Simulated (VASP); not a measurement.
Given:

```
CELL_PARAMETERS angstrom
      0.00000     3.23223     3.23223
      3.23223     0.00000     3.23223
      3.23223     3.23223     0.00000
ATOMIC_POSITIONS crystal
  Mg 0.00000 0.00000 0.00000
  Te 0.25000 0.25000 0.25000
```

All values below come from optB86b-vdW, VASP's PBE PAW potentials (set 64) (plane waves; VASP). Run with 520 eV cut-off, 8×8×8 Γ-centred mesh, tetrahedra with Blöchl corrections, potentials Mg Te.

Unless said otherwise, spin-orbit coupling is left out, though it shifts the bands of the heavy elements here.

Q: Predict the energy per atom (σ→0), band gap (on the k-mesh) with the smallest direct gap where there is one.

A: 
```
Item                                         Result
-----------------------------------  --------------
band gap (on the k-mesh)                    2.41 eV
smallest direct gap (on the k-mesh)         2.41 eV
energy per atom (σ→0)                -1.585 eV/atom
```

The compound is MgTe in the zinc blende structure, whereas wurtzite is the usual form. It was relaxed first.
